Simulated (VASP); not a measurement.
# TeAs (F-43m) in VASP: a series of runs

Runs on TeAs. Level: PBE. Tasks: single point.

Program: VASP 6.6.1. These are calculated values, not measurements. Logs are shortened: lines on timing, memory, paths and dates and some standing lists are left out, and cuts for length are marked.

## 1. The cell of the first run

It takes space group F-43m (No. 216, cubic). Conventional cell: a = 6.622 Å, b = 6.622 Å, c = 6.622 Å, α = 90.00°, β = 90.00°, γ = 90.00°. Te (site symmetry -43m) has 4 As at 2.87 Å within 3.8 Å. Within 3.8 Å of As (site symmetry -43m) lie 4 Te at 2.87 Å.

## 2. Single point, PBE

INCAR reads:

```
SYSTEM = TeAs
PREC = Accurate
ENCUT = 500
EDIFF = 1E-6
ISMEAR = -1
SIGMA = 0.05
LREAL = .FALSE.
LASPH = .TRUE.
NELM = 120
ALGO = Normal
ISIF = 2
LWAVE = .FALSE.
LCHARG = .TRUE.
GGA = PE
LELF = .TRUE.
LVHAR = .TRUE.
NBANDS = 12
GGA_COMPAT = .FALSE.
```

KPOINTS reads:

```
Automatic mesh
0
G
  7 7 7
  0 0 0
```

POSCAR reads:

```
TeAs
1.0
    0.0000000000      3.3111252972      3.3111252972
    3.3111252972      0.0000000000      3.3111252972
    3.3111252972      3.3111252972      0.0000000000
Te As
1 1
Direct
    0.0000000000      0.0000000000      0.0000000000
    0.2500000000      0.2500000000      0.2500000000
```

Potentials or basis: VASP PAW PBE potentials, release 64 (Te, As).

Launch:

```sh
$ cat potpaw_PBE.64/Te/POTCAR potpaw_PBE.64/As/POTCAR > POTCAR
$ mpirun -np 1 vasp_std > vasp.out
```

OUTCAR:

```text
SYSTEM = TeAs
   PREC = Accurate
   ENCUT = 500
   EDIFF = 1E-6
   ISMEAR = -1
   LREAL = .FALSE.
   LASPH = .TRUE.
   NELM = 120
   ISIF = 2
   GGA = PE

 ion  position               nearest neighbor table
   1  0.000  0.000  0.000-   2 2.87   2 2.87   2 2.87   2 2.87
   2  0.250  0.250  0.250-   1 2.87   1 2.87   1 2.87   1 2.87

  LATTYP: Found a face centered cubic cell.
 ALAT       =     6.6222505944

  Lattice vectors:

 A1 = (   0.0000000000,   3.3111252972,   3.3111252972)
 A2 = (   3.3111252972,   0.0000000000,   3.3111252972)
 A3 = (   3.3111252972,   3.3111252972,   0.0000000000)

Analysis of symmetry for initial positions (statically):
=====================================================================
 Subroutine PRICEL returns:
 Original cell was already a primitive cell.

 Routine SETGRP: Setting up the symmetry group for a
 face centered cubic supercell.

 Subroutine GETGRP returns: Found 24 space group operations
 (whereof 24 operations were pure point group operations)
 out of a pool of 48 trial point group operations.

The static configuration has the point symmetry T_d .

Analysis of symmetry for dynamics (positions and initial velocities):
=====================================================================
 Subroutine PRICEL returns:
 Original cell was already a primitive cell.

 Routine SETGRP: Setting up the symmetry group for a
 face centered cubic supercell.

 Subroutine GETGRP returns: Found 24 space group operations
 (whereof 24 operations were pure point group operations)
 out of a pool of 48 trial point group operations.

The dynamic configuration has the point symmetry T_d .

 Subroutine INISYM returns: Found 24 space group operations
 (whereof 24 operations are pure point group operations),
 and found     1 'primitive' translations

----------------------------------------------------------------------------------------

                                     Primitive cell

  volume of cell :      72.6034

  direct lattice vectors                    reciprocal lattice vectors
     0.000000000  3.311125297  3.311125297    -0.151006064  0.151006064  0.151006064
     3.311125297  0.000000000  3.311125297     0.151006064 -0.151006064  0.151006064
     3.311125297  3.311125297  0.000000000     0.151006064  0.151006064 -0.151006064

  length of vectors
     4.682638302  4.682638302  4.682638302     0.261550176  0.261550176  0.261550176

  position of ions in fractional coordinates (direct lattice)
     0.000000000  0.000000000  0.000000000
     0.250000000  0.250000000  0.250000000

  ion indices of the primitive-cell ions
   primitive index   ion index
                 1           1
                 2           2

----------------------------------------------------------------------------------------

 KPOINTS: Automatic mesh

Automatic generation of k-mesh.
 Grid dimensions read from file:
 generate k-points for:    7    7    7

 Generating k-lattice:

  Cartesian coordinates                     Fractional coordinates (reciprocal lattice)
    -0.021572295  0.021572295  0.021572295     0.142857143  0.000000000  0.000000000
     0.021572295 -0.021572295  0.021572295     0.000000000  0.142857143  0.000000000
     0.021572295  0.021572295 -0.021572295     0.000000000  0.000000000  0.142857143

  Length of vectors
     0.037364311  0.037364311  0.037364311

  Shift w.r.t. Gamma in fractional coordinates (k-lattice)
     0.000000000  0.000000000  0.000000000

 Subroutine IBZKPT returns following result:
 ===========================================

 Found     20 irreducible k-points:

 Following reciprocal coordinates:
            Coordinates               Weight
  0.000000  0.000000  0.000000      1.000000
  0.142857  0.000000  0.000000      8.000000
  0.285714  0.000000  0.000000      8.000000
  0.428571  0.000000  0.000000      8.000000
  0.142857  0.142857  0.000000      6.000000
  0.285714  0.142857  0.000000     24.000000
[... 12 lines left out ...]
 -0.428571  0.428571  0.142857     24.000000
 -0.285714  0.428571  0.142857     24.000000
   k-points           NKPTS =     20   k-points in BZ     NKDIM =     20   number of bands    NBANDS=     12
   number of dos      NEDOS =    301   number of ions     NIONS =      2
   total plane-waves  NPLWV =  46656
   dimension x,y,z NGX =    36 NGY =   36 NGZ =   36
   dimension x,y,z NGXF=    72 NGYF=   72 NGZF=   72
   ions per type =               1   1
   NGX,Y,Z   is equivalent  to a cutoff of  12.78, 12.78, 12.78 a.u.
   NGXF,Y,Z  is equivalent  to a cutoff of  25.56, 25.56, 25.56 a.u.
 SYSTEM =  TeAs
   PREC   = accura    normal or accurate (medium, high low for compatibility)
   ISTART =      0    job   : 0-new  1-cont  2-samecut
   ICHARG =      2    charge: 1-file 2-atom 10-const
   ISPIN  =      1    spin polarized calculation?
   LNONCOLLINEAR =      F non collinear calculations
   LSORBIT =      F    spin-orbit coupling
   LASPH  =      T    aspherical Exc in radial PAW
   ENCUT  =  500.0 eV  36.75 Ry    6.06 a.u.   8.54  8.54  8.54*2*pi/ulx,y,z
   NELM   =    120;   NELMIN=  2; NELMDL= -5     # of ELM steps
   EDIFF  = 0.1E-05   stopping-criterion for ELM
   LREAL  =      F    real-space projection
   EDIFFG = 0.1E-04   stopping-criterion for IOM
   NSW    =      0    number of steps for IOM
   IBRION =     -1    ionic relax: 0-MD 1-quasi-New 2-CG
   NFREE  =      0    steps in history (QN), initial steepest desc. (CG)
   ISIF   =      2    stress and relaxation
   ISYM   =      2    0-nonsym 1-usesym 2-fastsym
   POTIM  = 0.5000    time-step for ionic-motion
   TEBEG  =    0.0;   TEEND  =   0.0 temperature during run
   PSTRESS=    0.0 pullay stress
   NELECT =      11.0000    total number of electrons
   NUPDOWN=      -1.0000    fix difference up-down
   EMIN   =  10.00;   EMAX   =-10.00  energy-range for DOS
   EFERMI =   0.00;   METHOD = LEGACY
   ISMEAR =    -1;   SIGMA  =   0.05  broadening in eV -4-tet -1-fermi 0-gaus
   EFERMI_NEDOS =   21; number of points for ismear=-14 and -15
   IALGO  =     38    algorithm
   IMIX   =      4    mixing-type and parameters
     AMIX     =   0.40;   BMIX     =  1.00
     AMIX_MAG =   1.60;   BMIX_MAG =  1.00
  volume/ion in A,a.u.               =      36.30       244.98
  Fermi-wavevector in a.u.,A,eV,Ry     =   0.872744  1.649247 10.363310  0.761682
  Thomas-Fermi vector in A             =   1.992036
   LORBIT       =      0    0 simple, 1 ext, 2 COOP (PROOUT), +10 PAW based schemes
   GGA     = PE    functional components
   LHFCALC =     F    Hartree Fock is set to
   AEXX    =    0.0000 exact exchange contribution
   IVDW    =     0    specifies the selected vdW correction
   LEPSILON=     F    determine dielectric tensor
   LRPA    =     F    only Hartree local field effects (RPA)
 non-spin polarized calculation
  energy-cutoff  :      500.00
  volume of cell :       72.60
 maximum number of plane-waves:      1868
 NGX is ok and might be reduce to    36
   NGX = 17   NGY = 17   NGZ = 17

 number of electron      11.0000000 magnetization

 Free energy of the ion-electron system (eV)
  ---------------------------------------------------
  ext. energy  EPLUGINS =         0.00000000
  ---------------------------------------------------
  free energy    TOTEN  =        -7.02533955 eV

  energy without entropy =       -7.01145396  energy(sigma->0) =       -7.01839676

 E-fermi :   3.7448     XC(G=0):  -8.1300

 val. band max:        3.7106434228   @ k =  -0.1429   0.1429   0.0000
 cond. band min:       3.7612698109   @ k =  -0.1429   0.1429   0.0000
 fundamental gap:      0.0506263882
 Fermi energy:         3.7447604683

 k-point     1 :       0.0000    0.0000    0.0000
  band No.  band energies     occupation
      1      -9.9337      2.00000
      2      -4.1124      2.00000
      3       0.7402      2.00000
      4       0.7402      2.00000
      5       0.7402      2.00000
      6       3.3136      1.99964
      7       3.3136      1.99964
      8       3.3136      1.99964
      9       7.4914      0.00000
     10      10.1596      0.00000
     11      10.1596      0.00000
     12      11.7172      0.00000

 k-point     2 :       0.1429    0.0000    0.0000
  band No.  band energies     occupation
      1      -9.7955      2.00000
      2      -4.5563      2.00000
      3       0.5551      2.00000
      4       0.5551      2.00000
      5       0.6906      2.00000
      6       3.5936      1.90716
      7       3.5936      1.90716
      8       3.6546      1.71717
      9       8.1329      0.00000
     10       9.7003      0.00000
     11       9.7003      0.00000
     12      11.2515      0.00000

 k-point     3 :       0.2857    0.0000    0.0000
  band No.  band energies     occupation
      1      -9.4178      2.00000
      2      -5.5019      2.00000
      3       0.2337      2.00000
      4       0.2337      2.00000
      5       0.4401      2.00000
      6       4.0849      0.00222
      7       4.0849      0.00222
      8       4.7790      0.00000
      9       9.0221      0.00000
     10       9.6076      0.00000
     11       9.6076      0.00000
     12      11.1812      0.00000

 k-point     4 :       0.4286    0.0000    0.0000
  band No.  band energies     occupation
      1      -8.9857      2.00000
      2      -6.3138      2.00000
      3       0.0300      2.00000
      4       0.0300      2.00000
      5       0.2182      2.00000
      6       4.3629      0.00001
      7       4.3629      0.00001
      8       6.1316      0.00000
      9       9.2279      0.00000
     10      10.3617      0.00000
     11      10.3617      0.00000
     12      10.3694      0.00000

 k-point     5 :       0.1429    0.1429    0.0000
  band No.  band energies     occupation
      1      -9.7473      2.00000
      2      -4.6861      2.00000
      3       0.2872      2.00000
      4       0.2872      2.00000
      5       1.2410      2.00000
      6       2.9744      2.00000
      7       4.0100      0.00989
      8       4.0100      0.00989
      9       8.3628      0.00000
     10       8.8719      0.00000
     11      10.4056      0.00000
     12      12.1888      0.00000
[... 168 lines left out ...]
      1      -9.0693      2.00000
      2      -6.1160      2.00000
      3      -0.7831      2.00000
      4      -0.2201      2.00000
      5       1.8620      2.00000
      6       3.2947      1.99975
      7       5.1725      0.00000
      8       5.2213      0.00000
      9       8.6290      0.00000
     10       9.7748      0.00000
     11      10.7824      0.00000
     12      12.5802      0.00000

 k-point    18 :      -0.4286    0.2857    0.1429
  band No.  band energies     occupation
      1      -8.6196      2.00000
      2      -6.7894      2.00000
      3      -1.1422      2.00000
      4      -0.4429      2.00000
      5       2.0295      2.00000
      6       3.9203      0.05803
      7       5.3114      0.00000
      8       5.6254      0.00000
      9       8.7687      0.00000
     10       9.5686      0.00000
     11      11.0391      0.00000
     12      12.0099      0.00000

 k-point    19 :      -0.4286    0.4286    0.1429
  band No.  band energies     occupation
      1      -8.3157      2.00000
      2      -7.1659      2.00000
      3      -1.0342      2.00000
      4      -0.8245      2.00000
      5       2.4502      2.00000
      6       3.1006      1.99999
      7       5.7502      0.00000
      8       6.1494      0.00000
      9       9.0809      0.00000
     10       9.3918      0.00000
     11      11.6972      0.00000
     12      12.4901      0.00000

 k-point    20 :      -0.2857    0.4286    0.1429
  band No.  band energies     occupation
      1      -8.1869      2.00000
      2      -7.3125      2.00000
      3      -1.2574      2.00000
      4      -0.7808      2.00000
      5       2.5537      2.00000
      6       3.8295      0.31016
      7       5.5366      0.00000
      8       5.6643      0.00000
      9       8.5593      0.00000
     10       9.7690      0.00000
     11      11.1700      0.00000
     12      12.8303      0.00000

------------------------ aborting loop because EDIFF is reached ----------------------------------------

  FORCE on cell =-STRESS in cart. coord.  units (eV):
  Direction    XX          YY          ZZ          XY          YZ          ZX
  --------------------------------------------------------------------------------------
  -------------------------------------------------------------------------------------
  Total        0.0109778      0.0109778      0.0109778     -0.0000000     -0.0000000      0.0000000
  in kB        0.2422540      0.2422540      0.2422540     -0.0000000     -0.0000000      0.0000000
  external PRESSURE =       0.2422540 kB  Pullay stress =       0.0000000 kB

 VOLUME and BASIS-vectors are now :
 -----------------------------------------------------------------------------
  energy-cutoff  :      500.00
  volume of cell :       72.60
      direct lattice vectors                 reciprocal lattice vectors
     0.000000000  3.311125297  3.311125297    -0.151006064  0.151006064  0.151006064
     3.311125297  0.000000000  3.311125297     0.151006064 -0.151006064  0.151006064
     3.311125297  3.311125297  0.000000000     0.151006064  0.151006064 -0.151006064

 POSITION                                       TOTAL-FORCE (eV/Angst)
 -----------------------------------------------------------------------------------
      0.00000      0.00000      0.00000         0.000000      0.000000      0.000000
      1.65556      1.65556      1.65556        -0.000000     -0.000000     -0.000000
 -----------------------------------------------------------------------------------
    total drift:                               -0.000000     -0.000000     -0.000000

  FREE ENERGIE OF THE ION-ELECTRON SYSTEM (eV)
  ---------------------------------------------------
  free  energy   TOTEN  =        -7.0253395492 eV

  energy  without entropy=       -7.0114539649  energy(sigma->0) =       -7.01839676
```

Wall time 25 s (1 thread of Intel Xeon 8259CL, shared host); peak memory 0.21 GiB.

What came out:

- Free energy: -7.0253 eV
- Pressure: 0.0 GPa

Caveat: spin-orbit coupling is left out, which moves the levels of the heavy elements.

## 3. Single point, PBE

This run uses another cell than the first one, of 35.94 Å³/atom, 0.990 times its volume.

INCAR reads:

```
SYSTEM = TeAs
  ALGO = Normal
  EDIFF = 1E-6
  ENCUT = 500
  GGA = PE
  GGA_COMPAT = .FALSE.
  ISIF = 2
  ISMEAR = -1
  LASPH = .TRUE.
  LCHARG = .TRUE.
  LELF = .TRUE.
  LREAL = .FALSE.
  LVHAR = .TRUE.
  LWAVE = .FALSE.
  NBANDS = 12
  NELM = 120
  PREC = Accurate
  SIGMA = 0.05
```

KPOINTS reads:

```
k-points
0
G
  7 7 7
  0 0 0
```

POSCAR reads:

```
TeAs
1.0
    0.0000000000      3.3000512168      3.3000512168
    3.3000512168      0.0000000000      3.3000512168
    3.3000512168      3.3000512168      0.0000000000
Te As
1 1
Direct
    0.0000000000      0.0000000000      0.0000000000
    0.2500000000      0.2500000000      0.2500000000
```

Potentials or basis: VASP PAW PBE potentials, release 64 (Te, As).

Launch:

```sh
$ cat potpaw_PBE.64/Te/POTCAR potpaw_PBE.64/As/POTCAR > POTCAR
$ mpirun -np 1 vasp_std > vasp.out
```

Run time: 27 s. Hardware: 1 thread of Intel Xeon 8259CL, shared host; peak memory 0.21 GiB.

It converged, with:

```yaml
Free_energy: -7.0244 eV
Pressure: 0.4 GPa
```

Levels at points of the mesh, in eV from the Fermi level:
| k point | band 2 | band 3 | band 4 | band 5 | band 6 | band 7 | band 8 | band 9 | band 10 | band 11 |
| --- | --- | --- | --- | --- | --- | --- | --- | --- | --- | --- |
| (0.00, 0.00, 0.00) | -7.82 | -3.03 | -3.03 | -3.03 | -0.44 | -0.44 | -0.44 | 3.74 | 6.41 | 6.41 |

Caveat: spin-orbit coupling is left out, which moves the levels of the heavy elements.

## 4. Single point, PBE

INCAR reads:

```
  ALGO = Normal
  EDIFF = 1E-6
  ENCUT = 500
  GGA = PE
  GGA_COMPAT = False
  ISIF = 2
  ISMEAR = -1
  LASPH = True
  LCHARG = True
  LELF = True
  LREAL = False
  LVHAR = True
  LWAVE = False
  NBANDS = 12
  NELM = 120
  PREC = Accurate
  SIGMA = 0.05
```

KPOINTS reads:

```
k-points
0
Gamma
  7 7 7
```

POSCAR reads:

```
TeAs
1.0
    0.0000000000      3.3111252972      3.3111252972
    3.3111252972      0.0000000000      3.3111252972
    3.3111252972      3.3111252972      0.0000000000
Te As
1 1
Direct
    0.0000000000      0.0000000000      0.0000000000
    0.2500000000      0.2500000000      0.2500000000
```

Launch:

```sh
$ cat potpaw_PBE.64/Te/POTCAR potpaw_PBE.64/As/POTCAR > POTCAR
$ mpirun -np 1 vasp_std > vasp.out
```

It took 27 s on 1 thread of Intel Xeon 8259CL, shared host; peak memory 0.21 GiB.

Results (log left out):

- Free energy: -7.0253 eV
- Pressure: 0.0 GPa

Levels at points of the mesh, in eV from the Fermi level:
```tsv
k point	band 3	band 4	band 5	band 6	band 7	band 8	band 9	band 10
(0.00, 0.00, 0.00)	-3.00	-3.00	-3.00	-0.43	-0.43	-0.43	3.75	6.41
```

Caveat: spin-orbit coupling is left out, which moves the levels of the heavy elements.

## 5. Single point, PBE

This run uses another cell than the first one, of 36.66 Å³/atom, 1.010 times its volume.

INCAR reads:

```
ALGO = Normal
EDIFF = 1E-6
ENCUT = 500
GGA = PE
GGA_COMPAT = F
ISIF = 2
ISMEAR = -1
LASPH = T
LCHARG = F
LREAL = F
LWAVE = F
NBANDS = 12
NELM = 120
PREC = Accurate
SIGMA = 0.05
```

KPOINTS is that of step 4.

POSCAR reads:

```
TeAs
1.0
    0.0000000000      3.3221257943      3.3221257943
    3.3221257943      0.0000000000      3.3221257943
    3.3221257943      3.3221257943      0.0000000000
Te As
1 1
Direct
    0.0000000000      0.0000000000      0.0000000000
    0.2500000000      0.2500000000      0.2500000000
```

Launch:

```sh
$ cat potpaw_PBE.64/Te/POTCAR potpaw_PBE.64/As/POTCAR > POTCAR
$ mpirun -np 1 vasp_std > vasp.out
```

Run time: 29 s. Hardware: 1 thread of Intel Xeon 8259CL, shared host; peak memory 0.21 GiB.

The run converged. Its results:

- Free energy: -7.0247 eV
- Pressure: -0.3 GPa

Levels at points of the mesh, in eV from the Fermi level:
| k point | band 2 | band 3 | band 4 | band 5 | band 6 | band 7 | band 8 | band 9 | band 10 | band 11 |
| --- | --- | --- | --- | --- | --- | --- | --- | --- | --- | --- |
| (0.00, 0.00, 0.00) | -7.89 | -2.98 | -2.98 | -2.98 | -0.42 | -0.42 | -0.42 | 3.75 | 6.42 | 6.42 |

Caveat: spin-orbit coupling is left out, which moves the levels of the heavy elements.

## 6. Summary

| cell | gap on the mesh (eV) | pressure (GPa) |
| --- | --- | --- |
| a = 4.683 Å, angles 60.0°, 2 atoms | none | 0.0 |
| a = 4.667 Å, angles 60.0°, 2 atoms | none | 0.4 |
| a = 4.698 Å, angles 60.0°, 2 atoms | none | -0.3 |

Alike in all rows: task single point; level PBE; potentials or basis VASP PAW PBE potentials, release 64 (Te, As); no spin polarisation; k mesh 7 × 7 × 7; cutoff (eV) 500; smearing fermi-dirac 0.05 eV.

Caveats: spin-orbit coupling is left out, which moves the levels of the heavy elements.

Absolute energies hang on the potentials; compare differences alone.
